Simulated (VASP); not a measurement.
# SbRh (Fm-3m) in VASP: single point with r2SCAN

Aim: the single point of SbRh with r2SCAN.

Everything below comes from runs of VASP 6.6.1. Logs are shortened: lines on timing, memory, paths and dates and some standing lists are left out, and cuts for length are marked.

**1. The cell of the first run**

The structure is cubic, space group Fm-3m (No. 225). The conventional cell has a = 5.534 Å, b = 5.534 Å, c = 5.534 Å, α = 90.00°, β = 90.00°, γ = 90.00°. Within 3.6 Å of Sb (site symmetry m-3m) lie 6 Rh at 2.77 Å. Within 3.6 Å of Rh (site symmetry m-3m) lie 6 Sb at 2.77 Å.

**2. Single point, r2SCAN**

File POSCAR:

```
SbRh
1.0
    0.0000000000      2.7667900000      2.7667900000
    2.7667900000      0.0000000000      2.7667900000
    2.7667900000      2.7667900000      0.0000000000
Sb Rh
1 1
Direct
    0.0000000000      0.0000000000      0.0000000000
    0.5000000000      0.5000000000      0.5000000000
```

File INCAR.step1:

```
SYSTEM = SbRh
ALGO = Normal ; EDIFF = 1E-5
ENCUT = 550 ; GGA = PE
GGA_COMPAT = .FALSE. ; ISMEAR = 1
LASPH = .TRUE. ; LCHARG = .FALSE.
LREAL = .FALSE. ; LWAVE = .TRUE.
NBANDS = 17 ; NELM = 120
PREC = Accurate ; SIGMA = 0.001
```

File INCAR.step2:

```
SYSTEM = SbRh
ALGO = Normal ; EDIFF = 1E-6
ENCUT = 550 ; GGA_COMPAT = .FALSE.
ISIF = 2 ; ISMEAR = 1
ISTART = 1 ; LASPH = .TRUE.
LCHARG = .FALSE. ; LMIXTAU = .TRUE.
LREAL = .FALSE. ; LWAVE = .FALSE.
METAGGA = R2SCAN ; NBANDS = 17
NELM = 120 ; PREC = Accurate
SIGMA = 0.001
```

File KPOINTS:

```
k-points
0
G
  6 6 6
  0 0 0
```

Potentials or basis: VASP PAW PBE potentials, release 64 (Sb, Rh_pv).

Run with:

```sh
$ cat potpaw_PBE.64/Sb/POTCAR potpaw_PBE.64/Rh_pv/POTCAR > POTCAR
$ cp INCAR.step1 INCAR
$ mpirun -np 1 vasp_std > vasp.out
$ cp INCAR.step2 INCAR
$ mpirun -np 1 vasp_std > vasp.out
```

OUTCAR:

```text
SYSTEM = SbRh
   EDIFF = 1E-6
   ENCUT = 550
   ISIF = 2
   ISMEAR = 1
   ISTART = 1
   LASPH = .TRUE.
   LREAL = .FALSE.
   METAGGA = R2SCAN
   NELM = 120
   PREC = Accurate

 ion  position               nearest neighbor table
   1  0.000  0.000  0.000-   2 2.77   2 2.77   2 2.77   2 2.77   2 2.77   2 2.77
   2  0.500  0.500  0.500-   1 2.77   1 2.77   1 2.77   1 2.77   1 2.77   1 2.77

  LATTYP: Found a face centered cubic cell.
 ALAT       =     5.5335800000

  Lattice vectors:

 A1 = (   0.0000000000,   2.7667900000,   2.7667900000)
 A2 = (   2.7667900000,   0.0000000000,   2.7667900000)
 A3 = (   2.7667900000,   2.7667900000,   0.0000000000)

Analysis of symmetry for initial positions (statically):
=====================================================================
 Subroutine PRICEL returns:
 Original cell was already a primitive cell.

 Routine SETGRP: Setting up the symmetry group for a
 face centered cubic supercell.

 Subroutine GETGRP returns: Found 48 space group operations
 (whereof 48 operations were pure point group operations)
 out of a pool of 48 trial point group operations.

The static configuration has the point symmetry O_h .

Analysis of symmetry for dynamics (positions and initial velocities):
=====================================================================
 Subroutine PRICEL returns:
 Original cell was already a primitive cell.

 Routine SETGRP: Setting up the symmetry group for a
 face centered cubic supercell.

 Subroutine GETGRP returns: Found 48 space group operations
 (whereof 48 operations were pure point group operations)
 out of a pool of 48 trial point group operations.

The dynamic configuration has the point symmetry O_h .

 Subroutine INISYM returns: Found 48 space group operations
 (whereof 48 operations are pure point group operations),
 and found     1 'primitive' translations

----------------------------------------------------------------------------------------

                                     Primitive cell

  volume of cell :      42.3603

  direct lattice vectors                    reciprocal lattice vectors
     0.000000000  2.766790000  2.766790000    -0.180714836  0.180714836  0.180714836
     2.766790000  0.000000000  2.766790000     0.180714836 -0.180714836  0.180714836
     2.766790000  2.766790000  0.000000000     0.180714836  0.180714836 -0.180714836

  length of vectors
     3.912831942  3.912831942  3.912831942     0.313007277  0.313007277  0.313007277

  position of ions in fractional coordinates (direct lattice)
     0.000000000  0.000000000  0.000000000
[... 70 lines left out ...]
   LREAL  =      F    real-space projection
   EDIFFG = 0.1E-04   stopping-criterion for IOM
   NSW    =      0    number of steps for IOM
   IBRION =     -1    ionic relax: 0-MD 1-quasi-New 2-CG
   NFREE  =      0    steps in history (QN), initial steepest desc. (CG)
   ISIF   =      2    stress and relaxation
   ISYM   =      2    0-nonsym 1-usesym 2-fastsym
   POTIM  = 0.5000    time-step for ionic-motion
   TEBEG  =    0.0;   TEEND  =   0.0 temperature during run
   PSTRESS=    0.0 pullay stress
   NELECT =      20.0000    total number of electrons
   NUPDOWN=      -1.0000    fix difference up-down
   EMIN   =  10.00;   EMAX   =-10.00  energy-range for DOS
   EFERMI =   0.00;   METHOD = LEGACY
   ISMEAR =     1;   SIGMA  =   0.00  broadening in eV -4-tet -1-fermi 0-gaus
   EFERMI_NEDOS =   21; number of points for ismear=-14 and -15
   IALGO  =     38    algorithm
   IMIX   =      4    mixing-type and parameters
     AMIX     =   0.40;   BMIX     =  1.00
     AMIX_MAG =   1.60;   BMIX_MAG =  1.00
  volume/ion in A,a.u.               =      21.18       142.93
  Fermi-wavevector in a.u.,A,eV,Ry     =   1.274770  2.408967 22.110005  1.625040
  Thomas-Fermi vector in A             =   2.407520
   LORBIT       =      0    0 simple, 1 ext, 2 COOP (PROOUT), +10 PAW based schemes
   METAGGA = R2SCAN    functional components
   LHFCALC =     F    Hartree Fock is set to
   AEXX    =    0.0000 exact exchange contribution
   IVDW    =     0    specifies the selected vdW correction
   LEPSILON=     F    determine dielectric tensor
   LRPA    =     F    only Hartree local field effects (RPA)
 non-spin polarized calculation
 Methfessel and Paxton  Order N= 1 SIGMA  =   0.00
  energy-cutoff  :      550.00
  volume of cell :       42.36
 maximum number of plane-waves:      1258
 NGX is ok and might be reduce to    30
   NGX = 15   NGY = 15   NGZ = 15

 number of electron      19.9999994 magnetization

 Free energy of the ion-electron system (eV)
  ---------------------------------------------------
  ext. energy  EPLUGINS =         0.00000000
  ---------------------------------------------------
  free energy    TOTEN  =       -50.00308146 eV

  energy without entropy =      -50.00306579  energy(sigma->0) =      -50.00307624

 E-fermi :   8.4766     XC(G=0): -11.9137

 val. band max:        8.3968909506   @ k =   0.5000   0.3333   0.1667
 cond. band min:       8.4766463063   @ k =  -0.3333   0.5000   0.1667
 fundamental gap:      0.0797553557
 Fermi energy:         8.4766463063

 k-point     1 :       0.0000    0.0000    0.0000
  band No.  band energies     occupation
      1     -38.6216      2.00000
      2     -38.6216      2.00000
      3     -38.6216      2.00000
      4      -3.3399      2.00000
      5       6.3538      2.00000
      6       6.3538      2.00000
[... 297 lines left out ...]
      4      -0.9138      2.00000
      5       4.4556      2.00000
      6       5.0635      2.00000
[... 9 lines left out ...]
     16      19.6543      0.00000
     17      23.8770      0.00000

------------------------ aborting loop because EDIFF is reached ----------------------------------------

  FORCE on cell =-STRESS in cart. coord.  units (eV):
  Direction    XX          YY          ZZ          XY          YZ          ZX
  --------------------------------------------------------------------------------------
  -------------------------------------------------------------------------------------
  Total       -2.3892798     -2.3892798     -2.3892798      0.0000000      0.0000000      0.0000000
  in kB      -90.3689027    -90.3689027    -90.3689027      0.0000000      0.0000000      0.0000000
  external PRESSURE =     -90.3689027 kB  Pullay stress =       0.0000000 kB

 VOLUME and BASIS-vectors are now :
 -----------------------------------------------------------------------------
  energy-cutoff  :      550.00
  volume of cell :       42.36
      direct lattice vectors                 reciprocal lattice vectors
     0.000000000  2.766790000  2.766790000    -0.180714836  0.180714836  0.180714836
     2.766790000  0.000000000  2.766790000     0.180714836 -0.180714836  0.180714836
     2.766790000  2.766790000  0.000000000     0.180714836  0.180714836 -0.180714836

 POSITION                                       TOTAL-FORCE (eV/Angst)
 -----------------------------------------------------------------------------------
      0.00000      0.00000      0.00000        -0.000000     -0.000000     -0.000000
      2.76679      2.76679      2.76679         0.000000      0.000000      0.000000
 -----------------------------------------------------------------------------------
    total drift:                                0.000000     -0.000000      0.000000

  FREE ENERGIE OF THE ION-ELECTRON SYSTEM (eV)
  ---------------------------------------------------
  free  energy   TOTEN  =       -50.0030814618 eV

  energy  without entropy=      -50.0030657898  energy(sigma->0) =      -50.00307624
```

Run time: 61 s. Hardware: 1 thread of Intel Xeon 8481C, shared host; peak memory 0.17 GiB.

Results:

| Quantity | Value |
| --- | --- |
| Free energy | -50.0031 eV |
| Pressure | -9.0 GPa |
| Band gap on the k mesh | zero (bands 10 and 11 overlap by 2.71 eV) |

Caveat: the cell stands under tension; the PAW data sets were made with another functional, which shifts forces and pressure a little; spin-orbit coupling is left out, which moves the levels of the heavy elements.

The gap in the log of VASP goes by the Fermi energy; the results here count the filled bands.